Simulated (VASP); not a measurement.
Calculation: revPBE GGA, VASP's PBE PAW potentials (set 64) (plane waves; VASP).

The input files of a VASP run:

INCAR:
```
SYSTEM  =  CdI2
PREC  =  Accurate; ENCUT  =  300; LREAL  =  .FALSE.
LASPH  =  .TRUE.
EDIFF  =  1E-6; NELM  =  100; ALGO  =  Normal
LMAXMIX  =  4
ISMEAR  =  0; SIGMA  =  0.02
GGA  =  RE
ISIF  =  2
LWAVE  =  .FALSE.; LCHARG  =  .FALSE.
```

File POSCAR:
```
CdI2
28.6703850
  0.1472577714   0.0000000000   0.0000000000
 -0.0736288683   0.1275289467   0.0000000000
  0.0000000000   0.0000000000   1.0000000000
Cd I
4 8
direct
  0.0000000000   0.0000000000   0.0000000000
  0.6666670000   0.3333330000   0.7499500000
  0.3333330000   0.6666670000   0.2500500000
  0.0000000000   0.0000000000   0.5000000000
  0.0000000000   0.0000000000   0.3091700000
  0.0000000000   0.0000000000   0.6908300000
  0.6666670000   0.3333330000   0.4411000000
  0.3333330000   0.6666670000   0.5589000000
  0.3333330000   0.6666670000   0.8091300000
  0.6666670000   0.3333330000   0.1908700000
  0.6666670000   0.3333330000   0.9411000000
  0.3333330000   0.6666670000   0.0589000000
```

### KPOINTS
```
K-points
0
Gamma
8 8 1
0 0 0
```

POTCAR, in this order: Cd I (PBE.64 set). Program: vasp_std.

At this cut-off the stress carries a Pulay error, which pulls relaxed volumes low.

Problem. Predict the energy per atom (σ→0), pressure.

Solution. 
The energy per atom (σ→0) is -1.549 eV/atom. The pressure is 3.57 GPa.

File OSZICAR:
```
...
DAV:  13    -0.185919269167E+02    0.20433E-03   -0.18589E-04  1584   0.525E-02    0.273E-01
DAV:  14    -0.185917436858E+02    0.18323E-03   -0.31225E-04  1350   0.771E-02    0.101E-01
DAV:  15    -0.185917239463E+02    0.19740E-04   -0.57308E-05  1448   0.285E-02    0.455E-02
DAV:  16    -0.185917189920E+02    0.49543E-05   -0.39064E-06  1100   0.860E-03    0.314E-02
DAV:  17    -0.185917154086E+02    0.35834E-05   -0.24588E-05  1368   0.223E-02    0.389E-03
DAV:  18    -0.185917164201E+02   -0.10115E-05   -0.26403E-06   918   0.632E-03    0.128E-02
DAV:  19    -0.185917159347E+02    0.48533E-06   -0.61755E-07   764   0.473E-03
   1 F= -.18591716E+02 E0= -.18591716E+02  d E =-.487566E-13
```

The structure comes from a computed database's CdI2 entry; how it stands against other phases isn't given here. The cell was not relaxed at this level.
